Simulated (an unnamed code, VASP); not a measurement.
**H3C10 (zigzag C ribbon N=5 H/H2 edges) in two plane-wave programs**

Aim: how closely do two programs agree when they are given the same cell, functional and k mesh? Of the first pair: The structure shown is the start of the unnamed-code relaxation below; VASP solves that cell, so the two are compared at the walk's first step.

Method: plane waves, with VASP 6.6.1 beside it; PBE, in the unnamed code.

### 1. Starting point

The cell holds 13 atoms: 3 H and 10 C. Cell: a = 17.960 Å, b = 8.760 Å, c = 2.460 Å, α = 90.0°, β = 90.0°, γ = 90.0°. Vacuum lies along a and b. The structure's axis is c.

### 2. The unnamed code: relaxation, PBE

The unnamed code runs on its default PAW (the set named soft_2) files.

The two programs are compared at the cell with which this relaxation starts, whose forces are those of its first step.

The input, input.yaml:

```yaml
crystal:
  lattice:
    - [17.96, 0.0, 0.0]
    - [0.0, 8.76, 0.0]
    - [0.0, 0.0, 2.4595121467]
  atoms:
    - { symbol: H, position: [0.194877506, 0.5, 0.0] }
    - { symbol: C, position: [0.254454343, 0.5, 0.0], spin: 0.5 }
    - { symbol: C, position: [0.412583519, 0.5, 0.0] }
    - { symbol: C, position: [0.491648107, 0.5, 0.0] }
    - { symbol: C, position: [0.649777283, 0.5, 0.0] }
    - { symbol: C, position: [0.728841871, 0.5, 0.0] }
    - { symbol: C, position: [0.293986637, 0.5, 0.5] }
    - { symbol: C, position: [0.373051225, 0.5, 0.5] }
    - { symbol: C, position: [0.531180401, 0.5, 0.5] }
    - { symbol: C, position: [0.610244989, 0.5, 0.5] }
    - { symbol: C, position: [0.768374165, 0.5, 0.5], spin: -0.5 }
    - { symbol: H, position: [0.805122494, 0.600456621, 0.5] }
    - { symbol: H, position: [0.805122494, 0.399543379, 0.5] }
magnetization:
  spin_polarized: true
kpoints:
  mp_grid: { grid: [1, 1, 33] }
scf:
  occupations: { method: fermi_dirac, width: 0.05 }
hamiltonian:
  xc: pbe
relax:
  cell: { fix: [a, b, alpha, beta, gamma] }
  max_steps: 60
```

Started as:

```sh
$ dft run input.yaml --threads 4 --pin off --max-ram 16384MiB --backend cpu --events-out ev --progress --plain --runs-dir out
```

Numbers of over 12 decimals in the logs are rounded to 6 here.

Log:

```text
Engine: dft, aarch64-unknown-linux-gnu
Pseudopotentials: kind: paw
Pseudopotential: H, paw, valence charge 1, recommended cutoff 420 eV (normal), H.paw
Pseudopotential: C, paw, valence charge 4, recommended cutoff 420 eV (normal), C.paw
Functional definition: PBE
  parameter kappa = 0.804
  parameter beta = 0.066725
  exchange = pbe_x(kappa = kappa, mu = beta*pi^2/3)
  correlation = pbe_c(beta = beta)
Crystal: 13 atoms, lattice volume = 386.954 Å³
Basis set: ecut = 420 eV, 7513 PW (Γ), exchange–correlation on 250×120×36 points (8 copies of the dense FFT grid, shifted against one another)
Bands: 35, of which v1, the nominal top of the filled ones, is band 22 counted from 1 (21 counted from 0)
Symmetry: 4 space group operations
Space group: Pmm2 (ITA 25), of the structure as read, at distance tolerance 7.3e-5 Å
Magnetic group: BNS 25.57 (UNI 155), of the structure as read, at distance tolerance 7.3e-5 Å
k-points: 17 of 33
Non-local potential: H, projectors of the file, l = 0: 2, l = 1: 1
Non-local potential: C, projectors of the file, l = 0: 2, l = 1: 2, l = 2: 1
PAW form: soft (Blöchl's): semilocal exchange-correlation on the pseudo side does not see the compensation charge
PAW one-centre angular grid: H, 110 points (default); XC on 64 Gauss nodes
PAW one-centre angular grid: C, 110 points (default); XC on 64 Gauss nodes
Initial density: superposition of atomic densities (neutral atoms: chi_scale 0, normalization atom)
Starting moments: Σ|m| = 1 μB on 2 of 13 sites
Starting magnetic order: compensated ferrimagnet; no operation exchanges its spin sublattices
Initial wavefunctions: pseudopotential atomic-orbital guess
Functional: x = pbe(κ = 0.804, μ = 0.219515), c = pbe(β = 0.066725)
SCF iter   1: F=—  HF=-2563.688395 eV  |F-HF|=—  |Δ(HF+E_count)|=         —  Δρ=3.56e-2 (↑3.56e-2 ↓3.56e-2)  dr2=2.16e1  dr2_m=1.24e-1  M=-0.010 μB ∫|m|=0.232 μB  β_m=0.30  ethr=3.10e-3  ⟨swp⟩=8.1  Hψ=6753  notcnv=0  defer=33
preconditioner: auto → LDOS  [metal: Δε(μ)=0.075 eV  Ē_g=16.258 eV  σ=0.050 eV  W_gap=0.34  n_scr=46 (ndim 8)  ℏωp=12.2 eV  f_vac=0.620  D(μ)=1.80/eV (n_scr^D=10)]
spin=Collinear: LDOS preconditioning applied to the charge; magnetization (m = ρ↑ − ρ↓) channel mixes plain (no charge-response kernel on spin).
SCF iter   2: F=—  HF=-2558.667305 eV  |F-HF|=—  |Δ(HF+E_count)|=    5.02e0  Δρ=2.25e-2 (↑2.25e-2 ↓2.23e-2)  dr2=8.13e0  dr2_m=5.32e-2  M=0.067 μB ∫|m|=0.283 μB  β_m=0.30  ethr=3.10e-3  ⟨swp⟩=3.1  Hψ=2546  notcnv=0  defer=236
SCF iter   3: F=—  HF=-2555.858466 eV  |F-HF|=—  |Δ(HF+E_count)|=    2.81e0  Δρ=7.56e-3 (↑7.11e-3 ↓7.56e-3)  dr2=1.02e0  dr2_m=2.85e-2  M=0.126 μB ∫|m|=0.292 μB  β_m=0.30  ethr=3.10e-3  ⟨swp⟩=4.6  Hψ=3482  notcnv=0  defer=271
SCF iter   4: F=—  HF=-2555.880230 eV  |F-HF|=—  |Δ(HF+E_count)|=   2.18e-2  Δρ=5.30e-3 (↑5.05e-3 ↓5.30e-3)  dr2=5.18e-1  dr2_m=1.62e-2  M=0.179 μB ∫|m|=0.323 μB  β_m=0.30  ethr=2.36e-3  ⟨swp⟩=1.9  Hψ=1242  notcnv=0  defer=271
SCF iter   5: F=—  HF=-2555.905051 eV  |F-HF|=—  |Δ(HF+E_count)|=   2.48e-2  Δρ=2.65e-3 (↑2.65e-3 ↓2.65e-3)  dr2=1.84e-1  dr2_m=1.02e-2  M=0.234 μB ∫|m|=0.355 μB  β_m=0.30  ethr=1.21e-3  ⟨swp⟩=2.3  Hψ=1145  notcnv=0  defer=271
SCF iter   6: F=—  HF=-2555.914199 eV  |F-HF|=—  |Δ(HF+E_count)|=   9.15e-3  Δρ=2.04e-3 (↑2.01e-3 ↓2.04e-3)  dr2=9.53e-2  dr2_m=7.18e-3  M=0.281 μB ∫|m|=0.382 μB  β_m=0.30  ethr=4.28e-4  ⟨swp⟩=2.0  Hψ=1067  notcnv=0  defer=271
SCF iter   7: F=—  HF=-2555.919464 eV  |F-HF|=—  |Δ(HF+E_count)|=   5.27e-3  Δρ=1.45e-3 (↑1.45e-3 ↓1.41e-3)  dr2=2.56e-2  dr2_m=5.37e-3  M=0.323 μB ∫|m|=0.414 μB  β_m=0.30  ethr=2.22e-4  ⟨swp⟩=2.1  Hψ=1190  notcnv=0  defer=271
SCF iter   8: F=—  HF=-2555.924354 eV  |F-HF|=—  |Δ(HF+E_count)|=   4.89e-3  Δρ=1.24e-3 (↑1.18e-3 ↓1.24e-3)  dr2=1.50e-2  dr2_m=4.42e-3  M=0.368 μB ∫|m|=0.464 μB  β_m=0.30  ethr=5.95e-5  ⟨swp⟩=2.5  Hψ=1561  notcnv=0  defer=265
SCF iter   9: F=—  HF=-2555.928694 eV  |F-HF|=—  |Δ(HF+E_count)|=   4.34e-3  Δρ=1.16e-3 (↑1.16e-3 ↓1.16e-3)  dr2=6.37e-3  dr2_m=4.46e-3  M=0.422 μB ∫|m|=0.524 μB  β_m=0.30  ethr=3.50e-5  ⟨swp⟩=2.5  Hψ=1298  notcnv=0  defer=265
SCF iter  10: F=—  HF=-2555.931639 eV  |F-HF|=—  |Δ(HF+E_count)|=   2.95e-3  Δρ=1.32e-3 (↑1.32e-3 ↓1.26e-3)  dr2=3.54e-3  dr2_m=5.69e-3  M=0.490 μB ∫|m|=0.604 μB  β_m=0.30  ethr=1.48e-5  ⟨swp⟩=1.9  Hψ=1065  notcnv=0  defer=265
[...]
spin-set hold released at iteration 10 (site moments contracting): the magnetisation degrees of freedom join the quasi-Newton model from the next iteration; the mixer history was flushed
[...]
the starting moments, 1 μB in size (2 sites), cancel, and the state that the SCF closed on does not: its net magnetisation is 1.0e0 μB in size, over 0.1 of its absolute magnetisation of 1.4e0 μB.
SCF 5 converged in 6 iterations: F = -2556.272148 eV  dr2 = 4.99e-10
[...]
SCF iter   4: F=—  HF=-2556.275787 eV  |F-HF|=—  |Δ(HF+E_count)|=   8.25e-6  Δρ=6.33e-7 (↑6.33e-7 ↓6.05e-7)  dr2=4.02e-9  dr2_m=1.51e-11  M=0.995 μB ∫|m|=1.468 μB  β_m=0.68  ethr=5.08e-11  ⟨swp⟩=2.8  Hψ=2015  notcnv=0  defer=4
SCF iter   5: F=—  HF=-2556.275803 eV  |F-HF|=—  |Δ(HF+E_count)|=   1.62e-5  Δρ=2.72e-7 (↑2.72e-7 ↓2.61e-7)  dr2=3.11e-9  dr2_m=9.42e-12  M=0.995 μB ∫|m|=1.468 μB  β_m=0.62  ethr=9.34e-12  ⟨swp⟩=3.0  Hψ=2263  notcnv=0  defer=7
SCF iter   6: F=—  HF=-2556.275803 eV  |F-HF|=—  |Δ(HF+E_count)|=   6.55e-8  Δρ=1.59e-7 (↑1.54e-7 ↓1.59e-7)  dr2=4.94e-10  dr2_m=1.66e-12  M=0.995 μB ∫|m|=1.468 μB  β_m=0.53  ethr=7.23e-12  ⟨swp⟩=2.0  Hψ=1547  notcnv=0  defer=7
iter 7 met the thresholds in force, and the SCF goes on: an eigenvalue changes by 0.06 meV, over its tolerance of 0.05 meV (output.eigenvalues, Limitations)
SCF iter   7: F=-2556.275803 eV  HF=-2556.275803 eV  |F-HF|=5.03e-10  |Δ(HF+E_count)|=   1.19e-8  Δρ=5.69e-8 (↑5.32e-8 ↓5.69e-8)  dr2=3.71e-11  dr2_m=6.60e-13  M=0.995 μB ∫|m|=1.468 μB  β_m=0.57  ethr=1.00e-12  ⟨swp⟩=4.6  Hψ=3534  notcnv=0
SCF iter   8: F=-2556.275803 eV  HF=-2556.275803 eV  |F-HF|=7.23e-11  |Δ(HF+E_count)|=  6.22e-10  Δρ=2.00e-8 (↑2.00e-8 ↓1.67e-8)  dr2=6.92e-12  dr2_m=2.56e-13  M=0.995 μB ∫|m|=1.468 μB  ethr=1.00e-12  ⟨swp⟩=3.0  Hψ=3618  notcnv=0
the starting moments, 1 μB in size (2 sites), cancel, and the state that the SCF closed on does not: its net magnetisation is 1.0e0 μB in size, over 0.1 of its absolute magnetisation of 1.4e0 μB.
SCF 6 converged in 8 iterations: F = -2556.275803 eV  dr2 = 6.92e-12
relax step   6: F+E_penalty+E_count = -2556.27580328 eV  Δ(F+E_penalty+E_count) = -3.655e-3 eV  max|allowed force component| = 2.738e-3 eV/Å  Δτ_max = 0.0000 Å  P = +0.007 GPa  Ω = 390.830 Å³  fix = [a, b, alpha, beta, gamma]  reactions: a -0.001, b +0.004 GPa  stress off target by 1.93e-2 GPa on what of the cell is left free  SCF on the basis re-selected at this cell (its energy is not comparable with the rows above)  (8 SCF iters)
basis re-selected at this cell: Δ(F+E_penalty+E_count) = -3.655e-3 eV, ΔP = +0.013 GPa vs the last step (what re-selecting the basis moved, of the pressure what is left beyond the Pulay correction that the steps carried, after the strain that the cell walked since its last selection, with what the two solves' SCF thresholds leave and, on support functions, any second-order correction that the steps lacked; it is no m [...]
SCF converged after 8 iterations
an eigenvalue changed by more than its tolerance at an iteration that met the thresholds in force, so the SCF went on 1 time: the last check found none over its tolerance
Magnetization: 0.9953 μB (21.9977 up, 21.0023 down)
Absolute magnetization: 1.4678 μB (∫|ρ↑−ρ↓|, with the PAW one-centre terms)
Spin contamination: 0.0208 ħ² per cell (⟨S²⟩ above its minimum at these occupations)
Per-site moments (μB) at R_I (Å): [(-0.0025049, 0.450619), (0.064249, 0.450619), (-0.024178, 0.587187), (0.056008, 0.587187), (-0.033501, 0.571008), (0.132978, 0.571008), (-0.029784, 0.583939), (0.058134, 0.589604), (-0.027252, 0.582370), (0.081991, 0.582370), (-0.00963864, 0.460194), (0.024767, 0.460194), (0.024767, 0.460194)]
Free energy (F): -2556.275803 eV
Harris-Foulkes:  -2556.275803 eV  (|F-HF|=7.23e-11)
Internal energy: -2556.274325 eV  (E = F + TS)
E sigma→0 (E₀):  -2556.275064 eV
Entropy (-TS):   -0.001478 eV (-0.114 meV/atom)
Fermi energy:    -1.097332 eV
--- Per-component energies (eV) ---
  E_band       = -432.370757
  E_kinetic    = 949.003553
  E_local      = -9007.279451  (includes V_loc(G=0)·N_el)
  E_nonlocal   = 277.387805
  E_hartree    = 4023.260155
  E_xc         = -506.288151
  E_vxc        = -628.019063  (∫ρ·V_xc dr)
  E_paw        = -994.986937  (= ΣΔE_a)
  E_vpaw       = -69.980053  (= ΣTr[D̂ρ^β])
  E_aug_tail   = -0.003957  (compensation charges beyond the density's cutoff)
  E_ewald      = 2702.632657
  E_smearing   = -0.001478  (= −TS)
  E_closure    = 0.000000  (closes the sum)
  Σ components = -2556.275803   (vs F -2556.275803, Δ=0.00e0)
--- Forces (eV/Å), atoms counted from 1 ---
  atom   1  H      0.00061642     0.00000000     0.00000000
  atom   2  C     -0.00107556     0.00000000     0.00000000
  atom   3  C      0.00001054     0.00000000     0.00000000
  atom   4  C      0.00011905     0.00000000     0.00000000
  atom   5  C      0.00011726     0.00000000     0.00000000
  atom   6  C     -0.00229891     0.00000000     0.00000000
  atom   7  C      0.00005982     0.00000000     0.00000000
  atom   8  C      0.00006811     0.00000000     0.00000000
  atom   9  C      0.00043191     0.00000000     0.00000000
  atom  10  C     -0.00039970     0.00000000     0.00000000
  atom  11  C      0.00273838     0.00000000     0.00000000
  atom  12  H     -0.00019380    -0.00048669     0.00000000
  atom  13  H     -0.00019380     0.00048669     0.00000000
  max |Σ_I F_I| component: 2.84e-7 eV/Å
--- Stress (GPa, compression-positive) ---
       -0.001329       0.000000       0.000000
        0.000000       0.003792       0.000000
        0.000000       0.000000       0.019293
  P = ⅓ Tr σ = 0.0073 GPa (0.073 kbar)
--- Relaxed structure (5 steps of the walk, 5 accepted, 1 SCFs on fresh bases) ---
  F+E_penalty+E_count = -2556.27580328 eV   max|allowed force component| = 2.738e-3 eV/Å   (the final SCF, on the basis selected at the relaxed cell)
  cell:  # Å, volume = 390.8297 Å³
    - [17.96, 0.0, 0.0]
    - [0.0, 8.76, 0.0]
    - [0.0, 0.0, 2.484146]
  atoms:
    - { symbol: H, position: [0.193169, 0.5, 0.0] }
    - { symbol: C, position: [0.253994, 0.5, 0.0] }
    - { symbol: C, position: [0.411354, 0.5, 0.0] }
    - { symbol: C, position: [0.490613, 0.5, 0.0] }
    - { symbol: C, position: [0.649570, 0.5, 0.0] }
    - { symbol: C, position: [0.726645, 0.5, 0.0] }
    - { symbol: C, position: [0.291807, 0.5, 0.5] }
    - { symbol: C, position: [0.371972, 0.5, 0.5] }
    - { symbol: C, position: [0.530411, 0.5, 0.5] }
    - { symbol: C, position: [0.609019, 0.5, 0.5] }
    - { symbol: C, position: [0.770905, 0.5, 0.5] }
    - { symbol: H, position: [0.809903, 0.599129, 0.5] }
    - { symbol: H, position: [0.809903, 0.400871, 0.5] }
```

Wall time 2 min (4 threads of Arm Neoverse V1, shared host); peak memory 0.92 GiB.

Reading the cycles: dr2 is the Hartree energy of the density residual (eV), the measure of convergence; HF is the Harris–Foulkes estimate of the energy, which meets the free energy F at convergence.

(Part 1 of 2 ends here.)

[Lines on the potential files, build, host, timing and source positions are cut from VASP's logs without a mark.]

[Logs are printed without paths, hosts, clocks, repeated set-up lines and the standing remarks that a program may print on its own settings, such as how far it seeks lower states.]

[Hosts, paths, dates, database ids (printed as entryN), source tags and the programs' standing remarks are cut or masked in the printed files.]

[VASP runs that did not converge can be left out without a line of their own.]
